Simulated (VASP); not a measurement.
These are SCAN meta-GGA, VASP's PBE PAW potentials (set 64) (plane waves; VASP) values and carry that method's errors.

A VASP calculation is set up with these files.

**POSCAR**
```
Sb
1
    3.0756885475     0.0000000000    -0.0000000000
   -0.0000000000     3.0756885475    -0.0000000000
    0.0000000000    -0.0000000000     3.0756885475
Sb
1
Direct
  0.0000000000   0.0000000000   0.0000000000
```

**KPOINTS**
```
Automatic mesh
0
Gamma
11 11 11
0 0 0
```

INCAR:
```
# general
SYSTEM  = Sb
PREC    = Accurate
ENCUT   = 400
LREAL   = F   # projection in real space or not
LASPH   = T   # aspherical one-centre terms

# electronic loop
EDIFF   = 1E-6   # SCF stop (eV)
NELM    = 100
ALGO    = Normal
LMAXMIX = 4   # l cut-off of mixed one-centre charges
LMIXTAU = T

# smearing
ISMEAR  = 1   # Methfessel-Paxton
SIGMA   = 0.1   # width (eV)

# functional
METAGGA = SCAN

# ions
IBRION  = 2   # conjugate gradients
NSW     = 60   # most ionic steps
ISIF    = 3   # ions, shape and volume
EDIFFG  = -0.01   # ionic stop

# output
LWAVE   = F
LCHARG  = F
```

POTCAR, in this order: Sb (PBE.64 set). Program: vasp_std.

The resulting files:

### OUTCAR
```
 ion  position               nearest neighbor table
   1  0.000  0.000  0.000-
  LATTYP: Found a simple cubic cell.
 ALAT       =     3.0756885475
 Subroutine PRICEL returns:
 Original cell was already a primitive cell.
 Subroutine GETGRP returns: Found 48 space group operations
The static configuration has the point symmetry O_h .
The dynamic configuration has the point symmetry O_h .
 Subroutine INISYM returns: Found 48 space group operations
 Subroutine IBZKPT returns following result:
 Found     56 irreducible k-points:

 Following reciprocal coordinates:
            Coordinates               Weight
  0.000000  0.000000  0.000000      1.000000
  0.090909  0.000000  0.000000      6.000000
  0.181818  0.000000  0.000000      6.000000
  0.272727  0.000000  0.000000      6.000000
  0.363636  0.000000  0.000000      6.000000
  0.454545  0.000000  0.000000      6.000000
  0.090909  0.090909  0.000000     12.000000
  0.181818  0.090909  0.000000     24.000000
  0.272727  0.090909  0.000000     24.000000
  0.363636  0.090909  0.000000     24.000000
...
```

### OSZICAR
```
       N       E                     dE             d eps       ncg     rms          rms(c)
DAV:   1    -0.260234545431E+02   -0.26023E+02   -0.14229E+03   672   0.441E+02
DAV:   2    -0.373875682435E+02   -0.11364E+02   -0.10604E+02   888   0.705E+01
DAV:   3    -0.376365628099E+02   -0.24899E+00   -0.24741E+00   780   0.112E+01
DAV:   4    -0.376379976037E+02   -0.14348E-02   -0.14304E-02   996   0.109E+00
DAV:   5    -0.376380009727E+02   -0.33690E-05   -0.33680E-05   840   0.392E-02    0.105E+00
DAV:   6    -0.372973919729E+02    0.34061E+00   -0.30285E-01   786   0.412E+00    0.942E-01
DAV:   7    -0.372372258808E+02    0.60166E-01   -0.26901E-01   684   0.572E+00    0.480E-01
DAV:   8    -0.368644553116E+02    0.37277E+00   -0.11273E-01   672   0.517E+00    0.146E-01
DAV:   9    -0.372257569952E+02   -0.36130E+00   -0.16338E-01   672   0.569E+00    0.187E-01
DAV:  10    -0.372295378313E+02   -0.37808E-02   -0.57698E-03   810   0.974E-01    0.880E-02
DAV:  11    -0.372278249118E+02    0.17129E-02   -0.28468E-03   672   0.589E-01    0.113E-01
DAV:  12    -0.372274739029E+02    0.35101E-03   -0.74526E-03   690   0.110E+00    0.122E-01
DAV:  13    -0.372279938737E+02   -0.51997E-03   -0.26603E-03   696   0.676E-01    0.943E-02
DAV:  14    -0.372286582934E+02   -0.66442E-03   -0.88369E-03   684   0.114E+00    0.952E-02
DAV:  15    -0.372279951888E+02    0.66310E-03   -0.11288E-03   696   0.346E-01    0.301E-02
DAV:  16    -0.372279797707E+02    0.15418E-04   -0.30670E-04   702   0.236E-01    0.270E-02
DAV:  17    -0.372279259560E+02    0.53815E-04   -0.68325E-05   744   0.870E-02    0.319E-02
DAV:  18    -0.372279249635E+02    0.99253E-06   -0.35336E-05   702   0.804E-02    0.222E-02
DAV:  19    -0.372279258484E+02   -0.88490E-06   -0.12175E-05   708   0.439E-02    0.145E-02
DAV:  20    -0.372279177749E+02    0.80735E-05   -0.87079E-06   708   0.337E-02    0.627E-03
DAV:  21    -0.372279164557E+02    0.13192E-05   -0.22348E-06   822   0.176E-02    0.273E-03
DAV:  22    -0.372279165051E+02   -0.49401E-07   -0.28363E-07   372   0.766E-03
   1 F= -.37227917E+02 E0= -.37228101E+02  d E =-.372279E+02
       N       E                     dE             d eps       ncg     rms          rms(c)
DAV:   1    -0.372297943529E+02   -0.18779E-02   -0.26721E-02   720   0.106E+00    0.106E-01
DAV:   2    -0.372284651537E+02    0.13292E-02   -0.56205E-03   678   0.841E-01    0.802E-02
DAV:   3    -0.372288368483E+02   -0.37169E-03   -0.36308E-03   678   0.692E-01    0.209E-02
DAV:   4    -0.372281337513E+02    0.70310E-03   -0.18461E-03   696   0.485E-01    0.521E-03
DAV:   5    -0.372281295077E+02    0.42436E-05   -0.29058E-04   690   0.203E-01    0.813E-03
DAV:   6    -0.372281174706E+02    0.12037E-04   -0.85806E-06   738   0.318E-02    0.687E-03
DAV:   7    -0.372281072352E+02    0.10235E-04   -0.21589E-05   696   0.591E-02    0.217E-03
DAV:   8    -0.372281060690E+02    0.11662E-05   -0.32853E-06   702   0.237E-02    0.147E-03
DAV:   9    -0.372281060424E+02    0.26550E-07   -0.25587E-08   336   0.206E-03
   2 F= -.37228106E+02 E0= -.37228242E+02  d E =-.189537E-03
       N       E                     dE             d eps       ncg     rms          rms(c)
DAV:   1    -0.372284235670E+02   -0.31750E-03   -0.36136E-03   720   0.389E-01    0.396E-02
DAV:   2    -0.372282569463E+02    0.16662E-03   -0.72222E-04   678   0.306E-01    0.295E-02
DAV:   3    -0.372283045242E+02   -0.47578E-04   -0.52323E-04   678   0.269E-01    0.791E-03
DAV:   4    -0.372282121298E+02    0.92394E-04   -0.26861E-04   696   0.191E-01    0.196E-03
DAV:   5    -0.372282120636E+02    0.66201E-07   -0.52771E-05   690   0.864E-02    0.365E-03
DAV:   6    -0.372282105267E+02    0.15369E-05   -0.10682E-06   594   0.110E-02    0.317E-03
DAV:   7    -0.372282081526E+02    0.23741E-05   -0.43778E-06   684   0.262E-02    0.123E-03
DAV:   8    -0.372282082224E+02   -0.69831E-07   -0.44045E-07   336   0.898E-03
   3 F= -.37228208E+02 E0= -.37228360E+02  d E =-.291717E-03
```

OUTCAR:
```
------------------------ aborting loop because EDIFF is reached ----------------------------------------
  FORCE on cell =-STRESS in cart. coord.  units (eV):
  Direction    XX          YY          ZZ          XY          YZ          ZX
  --------------------------------------------------------------------------------------
  Total        0.0004669      0.0004669      0.0004669      0.0000000      0.0000000     -0.0000000
  in kB        0.0255236      0.0255236      0.0255236      0.0000000      0.0000000     -0.0000000
  external PRESSURE =       0.0255236 kB  Pullay stress =       0.0000000 kB
  volume of cell :       29.31
      direct lattice vectors                 reciprocal lattice vectors
     3.083202717  0.000000000 -0.000000000     0.324338064 -0.000000000  0.000000000
     0.000000000  3.083202717  0.000000000    -0.000000000  0.324338064 -0.000000000
     0.000000000  0.000000000  3.083202717     0.000000000 -0.000000000  0.324338064
 POSITION                                       TOTAL-FORCE (eV/Angst)
 -----------------------------------------------------------------------------------
      0.00000      0.00000      0.00000         0.000000     -0.000000      0.000000
 -----------------------------------------------------------------------------------
    total drift:                                0.000000     -0.000000     -0.000000
  FREE ENERGIE OF THE ION-ELECTRON SYSTEM (eV)
  ---------------------------------------------------
  free  energy   TOTEN  =       -37.2282082224 eV

  energy  without entropy=      -37.2286649744  energy(sigma->0) =      -37.22836047

 reached required accuracy - stopping structural energy minimisation
```
(Selected blocks of OUTCAR.)

### CONTCAR
```
Sb
   1.00000000000000
     3.0832027168055718    0.0000000000000000   -0.0000000000000000
     0.0000000000000000    3.0832027168055718    0.0000000000000000
     0.0000000000000000    0.0000000000000000    3.0832027168055718
  Sb
     1
Direct
     0.0000000000000000    0.0000000000000000    0.0000000000000000
```

File OUTCAR:
```
 val. band max:        7.0434593461   @ k =   0.1818   0.0909   0.0909

 cond. band min:       7.0972931103   @ k =   0.1818   0.1818   0.0000


 Fermi energy:         7.0906104013

 k-point     1 :       0.0000    0.0000    0.0000
  band No.  band energies     occupation
      1      -5.7996      2.00000
      2      10.5467      0.00000
      3      10.5467      0.00000
      4      10.5467      0.00000
      5      14.6281      0.00000
      6      14.6281      0.00000

 k-point     2 :       0.0909    0.0000    0.0000
  band No.  band energies     occupation
      1      -5.6729      2.00000
      2       9.1351      0.00000
      3      10.6726      0.00000
      4      10.6726      0.00000
      5      14.7283      0.00000
      6      15.4213      0.00000

 k-point     3 :       0.1818    0.0000    0.0000
  band No.  band energies     occupation
      1      -5.2990      2.00000
      2       6.8041      2.00039
      3      11.0349      0.00000
      4      11.0349      0.00000
      5      15.0265      0.00000
      6      15.9733      0.00000

 k-point     4 :       0.2727    0.0000    0.0000
  band No.  band energies     occupation
      1      -4.7025      2.00000
      2       4.5696      2.00000
      3      11.5796      0.00000
      4      11.5796      0.00000
      5      15.5129      0.00000
      6      16.5576      0.00000

 k-point     5 :       0.3636    0.0000    0.0000
  band No.  band energies     occupation
      1      -3.9622      2.00000
      2       2.6913      2.00000
      3      12.1874      0.00000
      4      12.1874      0.00000
      5      16.1495      0.00000
      6      17.3350      0.00000

 k-point     6 :       0.4545    0.0000    0.0000
  band No.  band energies     occupation
      1      -3.3312      2.00000
      2       1.4803      2.00000
      3      12.6291      0.00000
      4      12.6291      0.00000
      5      16.7639      0.00000
      6      18.2800      0.00000
...
```

This cell is a metal: the "val. band max" and "cond. band min" lines only give the mesh levels on either side of the Fermi energy, not a band gap.

Unless said otherwise, spin-orbit coupling is left out, though it shifts the bands of the heavy elements here.

The structure comes from a measured Sb entry (Pm-3m) of the Crystallography Open Database, whose conditions weren't checked. This run relaxes it. Symmetry was kept, so distortions that lower it aren't found. Antimony's stable form at ambient conditions is such a distortion, the rhombohedral A7 structure, not this simple cubic one. The start is the result of an earlier pass.
